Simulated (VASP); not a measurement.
Computed with LDA (Ceperley-Alder, Perdew-Zunger), VASP's LDA PAW potentials (set 64) (plane waves; VASP).

Input for VASP

### POSCAR
```
SnS2
1
    1.8250000000    -3.1609930000     0.0000000000
    1.8250000000     3.1609930000     0.0000000000
    0.0000000000     0.0000000000     5.9000000000
Sn S
1 2
Direct
  0.0004900000   0.0173310000  -0.0005060000
  0.3195160000   0.6343720000   0.2658940000
  0.6799950000   0.3482980000   0.7346120000
```

### INCAR
```
ALGO=Normal
EDIFF=1E-6
ENCUT=300
ISIF=2
ISMEAR=-1
LASPH=T
LCHARG=F
LMAXMIX=4
LREAL=F
LWAVE=F
NELM=100
PREC=Accurate
SIGMA=0.01
SYSTEM=SnS2
```

### KPOINTS
```
Automatic mesh
0
Gamma
6 6 3
0 0 0
```

POTCAR, in this order: Sn_d S (LDA.64 set). Program: vasp_std.

The run wrote:

OSZICAR:
```
       N       E                     dE             d eps       ncg     rms          rms(c)
DAV:   1     0.156714967472E+03    0.15671E+03   -0.95487E+03  1929   0.129E+03
DAV:   2    -0.881694089193E+00   -0.15760E+03   -0.15473E+03  2238   0.320E+02
DAV:   3    -0.150233725325E+02   -0.14142E+02   -0.13963E+02  2370   0.100E+02
DAV:   4    -0.153772607925E+02   -0.35389E+00   -0.35357E+00  2538   0.176E+01
DAV:   5    -0.153869608433E+02   -0.97001E-02   -0.96994E-02  2988   0.256E+00    0.812E+00
DAV:   6    -0.149328726993E+02    0.45409E+00   -0.11923E+00  2817   0.114E+01    0.574E+00
DAV:   7    -0.148955057269E+02    0.37367E-01   -0.22112E-01  2356   0.297E+00    0.179E+00
DAV:   8    -0.148913317577E+02    0.41740E-02   -0.18658E-02  2498   0.124E+00    0.553E-01
DAV:   9    -0.148908258481E+02    0.50591E-03   -0.17035E-03  2283   0.315E-01    0.126E-01
DAV:  10    -0.148908103976E+02    0.15451E-04   -0.32843E-04  2611   0.118E-01    0.592E-02
DAV:  11    -0.148908117022E+02   -0.13047E-05   -0.31773E-05  2273   0.413E-02    0.195E-02
DAV:  12    -0.148908111347E+02    0.56757E-06   -0.22576E-06  2019   0.107E-02
   1 F= -.14890811E+02 E0= -.14890811E+02  d E =-.134398E-11
```

OUTCAR:
```
------------------------ aborting loop because EDIFF is reached ----------------------------------------
  FORCE on cell =-STRESS in cart. coord.  units (eV):
  Direction    XX          YY          ZZ          XY          YZ          ZX
  --------------------------------------------------------------------------------------
  Total       -1.6243845     -1.5622632     -3.3277250      0.0202190      0.2428131      0.6997499
  in kB      -38.2323514    -36.7702334    -78.3230513      0.4758837      5.7149736     16.4696747
  external PRESSURE =     -51.1085454 kB  Pullay stress =       0.0000000 kB
  volume of cell :       68.07
      direct lattice vectors                 reciprocal lattice vectors
     1.825000000 -3.160993000  0.000000000     0.273972603 -0.158178142  0.000000000
     1.825000000  3.160993000  0.000000000     0.273972603  0.158178142  0.000000000
     0.000000000  0.000000000  5.900000000     0.000000000  0.000000000  0.169491525
  FREE ENERGIE OF THE ION-ELECTRON SYSTEM (eV)
  ---------------------------------------------------
  free  energy   TOTEN  =       -14.8908111347 eV

  energy  without entropy=      -14.8908111347  energy(sigma->0) =      -14.89081113
```
(Selected blocks of OUTCAR.)

### OUTCAR
```
 val. band max:        4.6451603782   @ k =   0.0000   0.1667   0.0000

 cond. band min:       5.5316924997   @ k =   0.5000   0.0000   0.3333


 Fermi energy:         4.8711336723

 k-point     1 :       0.0000    0.0000    0.0000
  band No.  band energies     occupation
      1     -16.3158      2.00000
      2     -16.3100      2.00000
      3     -16.2592      2.00000
      4     -16.2401      2.00000
      5     -16.2374      2.00000
      6      -8.9830      2.00000
      7      -7.0462      2.00000
      8      -1.5656      2.00000
      9       3.9019      2.00000
     10       4.1857      2.00000
     11       4.3495      2.00000
     12       4.4687      2.00000
     13       4.5088      2.00000
     14       6.0322      0.00000
     15       8.2288      0.00000
     16       9.7230      0.00000
     17      10.2387      0.00000

 k-point     2 :       0.1667    0.0000    0.0000
  band No.  band energies     occupation
      1     -16.3233      2.00000
      2     -16.2982      2.00000
      3     -16.2498      2.00000
      4     -16.2487      2.00000
      5     -16.2393      2.00000
      6      -8.6796      2.00000
      7      -6.8580      2.00000
      8      -1.4300      2.00000
      9       2.2908      2.00000
     10       3.1168      2.00000
     11       3.4137      2.00000
     12       4.4655      2.00000
     13       4.5521      2.00000
     14       7.0574      0.00000
     15       8.8860      0.00000
     16       9.6419      0.00000
     17      10.4072      0.00000

 k-point     3 :       0.0000    0.1667    0.0000
  band No.  band energies     occupation
      1     -16.3294      2.00000
      2     -16.2932      2.00000
      3     -16.2569      2.00000
      4     -16.2420      2.00000
      5     -16.2381      2.00000
      6      -8.6814      2.00000
      7      -6.8336      2.00000
      8      -1.4634      2.00000
      9       2.0504      2.00000
     10       3.1745      2.00000
     11       3.4776      2.00000
...
```

At this cut-off the stress carries a Pulay error, which pulls relaxed volumes low. Unless said otherwise, spin-orbit coupling is left out, though it shifts the bands of the heavy elements here.

The structure is a typed SnS2 crystal. The cell was not relaxed at this level, atoms are displaced from their ideal sites.
